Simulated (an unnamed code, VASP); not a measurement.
# Cross-check of GaC between VASP and the unnamed code

One calculation is typed for both programs; each brings its own data sets. How far apart do they land? The cell is generated by rule, not measured, and may not be a known phase. The cell is taken from a series of runs on this material, whose earlier steps may have relaxed, scaled, displaced or heated it; both programs get it as it stands.

Method: plane waves, with VASP 6.6.1 beside it; PBEsol, in the unnamed code.

The structure was built from a prototype and need not be the compound's stable phase.

## Step 1: The structure

The structure is cubic, space group Pm-3m (No. 221). The conventional cell has a = 2.744 Å, b = 2.744 Å, c = 2.744 Å, α = 90.00°, β = 90.00°, γ = 90.00°. Nearest to Ga lie 8 C at 2.38 Å. Nearest to C lie 8 Ga at 2.38 Å. Farther neighbours are not listed.

## Step 2: VASP: zone-centre phonons, PBEsol

Second derivatives magnify differences that forces hide, and they need a tight electronic threshold.

Lines of VASP's logs that name or quote its potential files are left out.

INCAR

```
SYSTEM = GaC
PREC = Accurate
ENCUT = 600
EDIFF = 1E-08
NELM = 120
ISMEAR = 1
SIGMA = 0.15
LREAL = .FALSE.
ALGO = Normal
GGA = PS
NBANDS = 14
LORBIT = 11
LWAVE = .FALSE.
LCHARG = .FALSE.
ISIF = 2
IBRION = 8
LASPH = .TRUE.
GGA_COMPAT = .FALSE.
KPAR = 2
```

POSCAR

```
GaC
1.0
    2.7440355424      0.0000000000      0.0000000000
    0.0000000000      2.7440355424      0.0000000000
    0.0000000000      0.0000000000      2.7440355424
Ga C
1 1
Direct
    0.0000000000      0.0000000000      0.0000000000
    0.5000000000      0.5000000000      0.5000000000
```

KPOINTS

```
Automatic mesh
0
Gamma
16 16 16
0 0 0
```

Potentials, in the order of the species: Ga_d and C (PBE family, release 64).

The run is started by

```console
$ mpirun -np 2 vasp_std
```

Numbers of over 12 decimals in the logs are rounded to 6 here.

What it wrote:

```text
[banner, memory and clock lines left out]
running    2 mpi-ranks, on    1 nodes
 distrk:  each k-point on    1 cores,    2 groups
 distr:  one band on    1 cores,    1 groups

 POSCAR found type information on POSCAR GaC
 POSCAR found :  2 types and       2 ions
|                                                                             |
|               ----> ADVICE to this user running VASP <----                  |
|                                                                             |
|     You enforced a specific xc type in the INCAR file but a different       |
|     [... a line on the potential file left out ...]
|     I HOPE YOU KNOW WHAT YOU ARE DOING!                                     |
|                                                                             |

 LDA part: xc-table for (Slater+PW92), standard interpolation
 POSCAR, INCAR and KPOINTS ok, starting setup
 FFT: planning ... GRIDC
 FFT: planning ... GRID_SOFT
 FFT: planning ... GRID
 WAVECAR not read
 entering main loop
       N       E                     dE             d eps       ncg     rms          rms(c)
DAV:   1     0.646799296187E+02    0.64680E+02   -0.90075E+03  5256   0.228E+03
DAV:   2    -0.559879647062E+01   -0.70279E+02   -0.66052E+02  5168   0.323E+02
DAV:   3    -0.974738871963E+01   -0.41486E+01   -0.40676E+01  5454   0.631E+01
DAV:   4    -0.979758281118E+01   -0.50194E-01   -0.50149E-01  5284   0.677E+00
DAV:   5    -0.979823478808E+01   -0.65198E-03   -0.65195E-03  5462   0.741E-01    0.346E+00
DAV:   6    -0.925345299310E+01    0.54478E+00   -0.10108E+00  6388   0.283E+01    0.106E+00
DAV:   7    -0.923907996258E+01    0.14373E-01   -0.67446E-02  4730   0.248E+00    0.674E-01
DAV:   8    -0.922855258246E+01    0.10527E-01   -0.11909E-02  6158   0.114E+00    0.163E-01
DAV:   9    -0.922821960171E+01    0.33298E-03   -0.10682E-03  6378   0.716E-01    0.402E-02
DAV:  10    -0.922820830803E+01    0.11294E-04   -0.65815E-05  5294   0.857E-02    0.640E-03
DAV:  11    -0.922820651889E+01    0.17891E-05   -0.35196E-06  5596   0.228E-02    0.252E-03
DAV:  12    -0.922820678550E+01   -0.26661E-06   -0.25920E-07  5480   0.660E-03    0.103E-03
DAV:  13    -0.922820677318E+01    0.12319E-07   -0.11029E-08  3948   0.104E-03    0.213E-04
DAV:  14    -0.922820676729E+01    0.58917E-08   -0.11439E-09  2616   0.409E-04
   1 F= -.92282068E+01 E0= -.92282601E+01  d E =0.160006E-03
 Linear response reoptimize wavefunctions to high precision
DAV:   1    -0.922820676577E+01    0.15193E-08   -0.40060E-10  2928   0.209E-04
DAV:   2    -0.922820676576E+01    0.90949E-11   -0.11359E-10  2550   0.106E-04
 Linear response DOF=           2
 Linear response progress:
  Degree of freedom:   1/  2
       N       E                     dE             d eps       ncg     rms          rms(c)
RMM:   1    -0.157740677599E+00   -0.15774E+00    0.20458E-01 14378   0.814E+00
RMM:   2    -0.158249129985E+00   -0.50845E-03   -0.19377E-02 20762   0.128E+00    0.401E-02
RMM:   3    -0.158334626084E+00   -0.85496E-04   -0.21479E-03 21377   0.359E-01    0.236E-02
RMM:   4    -0.158104975000E+00    0.22965E-03   -0.18811E-04 22146   0.110E-01    0.642E-03
RMM:   5    -0.158040246434E+00    0.64729E-04   -0.15265E-05 22809   0.350E-02    0.166E-03
RMM:   6    -0.158030485750E+00    0.97607E-05   -0.19494E-06 22874   0.119E-02    0.413E-04
RMM:   7    -0.158031610818E+00   -0.11251E-05   -0.32515E-07 23391   0.421E-03    0.117E-04
RMM:   8    -0.158032811119E+00   -0.12003E-05   -0.52186E-08 22762   0.159E-03    0.283E-05
RMM:   9    -0.158032722053E+00    0.89066E-07   -0.13447E-08 23690   0.616E-04    0.274E-05
RMM:  10    -0.158032410155E+00    0.31190E-06   -0.53067E-09 22271   0.267E-04    0.742E-06
RMM:  11    -0.158032463669E+00   -0.53514E-07    0.15123E-09 23090   0.120E-04    0.323E-06
RMM:  12    -0.158032456472E+00    0.71977E-08    0.93781E-10 23447   0.610E-05    0.240E-06
 first order change of Fermi-energy   0.72669E-03
 force on displaced ion       1 direction 1 :   0.365  -0.000   0.000
 Linear response progress:
  Degree of freedom:   2/  2
       N       E                     dE             d eps       ncg     rms          rms(c)
RMM:   1    -0.104736755042E+00   -0.10474E+00    0.30270E-02 23738   0.179E+00
RMM:   2    -0.103632081146E+00    0.11047E-02   -0.22887E-03 19744   0.405E-01    0.670E-02
RMM:   3    -0.104005395357E+00   -0.37331E-03   -0.26005E-04 21032   0.127E-01    0.325E-02
RMM:   4    -0.104361828867E+00   -0.35643E-03   -0.59615E-05 21114   0.572E-02    0.111E-02
RMM:   5    -0.104377756164E+00   -0.15927E-04   -0.32320E-06 21694   0.150E-02    0.102E-03
RMM:   6    -0.104365108228E+00    0.12648E-04   -0.35730E-07 21398   0.437E-03    0.455E-04
RMM:   7    -0.104369162456E+00   -0.40542E-05   -0.47628E-08 21797   0.141E-03    0.487E-05
RMM:   8    -0.104368868790E+00    0.29367E-06   -0.72294E-09 21610   0.422E-04    0.342E-05
RMM:   9    -0.104368579076E+00    0.28971E-06   -0.12723E-09 21970   0.155E-04    0.366E-06
RMM:  10    -0.104368525259E+00    0.53817E-07   -0.11270E-09 21554   0.667E-05    0.122E-06
RMM:  11    -0.104368518836E+00    0.64231E-08   -0.10839E-09 21566   0.340E-05    0.787E-07
 first order change of Fermi-energy  -0.94464E-03
 force on displaced ion       2 direction 1 :   0.399   0.000   0.000
 Linear response finished
```

From OUTCAR (step 2):

```text
ion  position               nearest neighbor table
   1  0.000  0.000  0.000-   2 2.38   2 2.38   2 2.38   2 2.38   2 2.38   2 2.38   2 2.38   2 2.38

  LATTYP: Found a simple cubic cell.
 ALAT       =     2.7440355424

 Subroutine GETGRP returns: Found 48 space group operations
 (whereof 48 operations were pure point group operations)

The static configuration has the point symmetry O_h .

 Found    165 irreducible k-points:

   k-points           NKPTS =    165   k-points in BZ     NKDIM =    165   number of bands    NBANDS=     14

   dimension x,y,z NGX =    24 NGY =   24 NGZ =   24
   dimension x,y,z NGXF=    48 NGYF=   48 NGZF=   48

   ENCUT  =  600.0 eV  44.10 Ry    6.64 a.u.   5.48  5.48  5.48*2*pi/ulx,y,z

   NELECT =      17.0000    total number of electrons

 k-points in reciprocal lattice and weights: Automatic mesh
   0.00000000  0.00000000  0.00000000       0.000
   0.06250000  0.00000000  0.00000000       0.001
   0.12500000  0.00000000  0.00000000       0.001
   0.18750000  0.00000000  0.00000000       0.001
   0.25000000  0.00000000  0.00000000       0.001
   0.31250000  0.00000000  0.00000000       0.001
   0.37500000  0.00000000  0.00000000       0.001
   0.43750000  0.00000000  0.00000000       0.001
   0.50000000  0.00000000  0.00000000       0.001
[...]
0.50000000  0.50000000  0.43750000       0.001
   0.50000000  0.50000000  0.50000000       0.000

 average (electrostatic) potential at core
       1 -62.1348       2 -47.4479

  Total        0.6552087      0.6552087      0.6552087     -0.0000000      0.0000000     -0.0000000
  in kB       50.8067041     50.8067041     50.8067041     -0.0000000      0.0000000     -0.0000000
  external PRESSURE =      50.8067041 kB  Pullay stress =       0.0000000 kB

  energy-cutoff  :      600.00
  volume of cell :       20.66
      direct lattice vectors                 reciprocal lattice vectors
     2.744035542  0.000000000  0.000000000     0.364426767  0.000000000  0.000000000
     0.000000000  2.744035542  0.000000000     0.000000000  0.364426767  0.000000000
     0.000000000  0.000000000  2.744035542     0.000000000  0.000000000  0.364426767

 POSITION                                       TOTAL-FORCE (eV/Angst)
 -----------------------------------------------------------------------------------
      0.00000      0.00000      0.00000         0.000000      0.000000      0.000000
      1.37202      1.37202      1.37202         0.000000      0.000000      0.000000
 -----------------------------------------------------------------------------------
    total drift:                                0.000000      0.000000      0.000000

 Eigenvectors and eigenvalues of the dynamical matrix
 ----------------------------------------------------

   1 f  =    0.046384 THz     0.291439 2PiTHz    1.547204 cm-1     0.191829 meV
             X         Y         Z           dx          dy          dz
      0.000000  0.000000  0.000000    -0.929298    0.000000   -0.000000
      1.372018  1.372018  1.372018    -0.369331    0.000000    0.000000

   2 f  =    0.046384 THz     0.291439 2PiTHz    1.547204 cm-1     0.191829 meV
             X         Y         Z           dx          dy          dz
      0.000000  0.000000  0.000000     0.000000    0.000000   -0.929298
      1.372018  1.372018  1.372018    -0.000000    0.000000   -0.369331

   3 f  =    0.046384 THz     0.291439 2PiTHz    1.547204 cm-1     0.191829 meV
             X         Y         Z           dx          dy          dz
      0.000000  0.000000  0.000000    -0.000000   -0.929298   -0.000000
      1.372018  1.372018  1.372018    -0.000000   -0.369331    0.000000

   4 f/i=    3.066486 THz    19.267300 2PiTHz  102.286962 cm-1    12.681961 meV
             X         Y         Z           dx          dy          dz
      0.000000  0.000000  0.000000     0.000000    0.369331    0.000000
      1.372018  1.372018  1.372018     0.000000   -0.929298    0.000000

   5 f/i=    3.066486 THz    19.267300 2PiTHz  102.286962 cm-1    12.681961 meV
             X         Y         Z           dx          dy          dz
      0.000000  0.000000  0.000000     0.000000    0.000000   -0.369331
      1.372018  1.372018  1.372018    -0.000000    0.000000    0.929298

   6 f/i=    3.066486 THz    19.267300 2PiTHz  102.286962 cm-1    12.681961 meV
             X         Y         Z           dx          dy          dz
      0.000000  0.000000  0.000000     0.369331    0.000000    0.000000
      1.372018  1.372018  1.372018    -0.929298   -0.000000    0.000000

 ELASTIC MODULI CONTR FROM IONIC RELAXATION (kBar)
 Direction    XX          YY          ZZ          XY          YZ          ZX
 --------------------------------------------------------------------------------
 XX           0.0000      0.0000      0.0000      0.0000      0.0000      0.0000
 YY           0.0000      0.0000      0.0000      0.0000      0.0000      0.0000
 ZZ           0.0000      0.0000      0.0000      0.0000      0.0000      0.0000
 XY           0.0000      0.0000      0.0000      0.0000      0.0000      0.0000
 YZ           0.0000      0.0000      0.0000      0.0000      0.0000      0.0000
 ZX           0.0000      0.0000      0.0000      0.0000      0.0000      0.0000
 --------------------------------------------------------------------------------
```

This run has no spin polarisation. Its electron count is odd, so without a moment it is a metal by construction.

(Continued in part 2 of 2.)

[Lines on the potential files, build, host, timing and source positions are cut from VASP's logs without a mark.]

[Logs are printed without paths, hosts, clocks, repeated set-up lines and the standing remarks that a program may print on its own settings, such as how far it seeks lower states.]

[Hosts, paths, dates, database ids (printed as entryN), source tags and the programs' standing remarks are cut or masked in the printed files.]

[VASP runs that did not converge can be left out without a line of their own.]
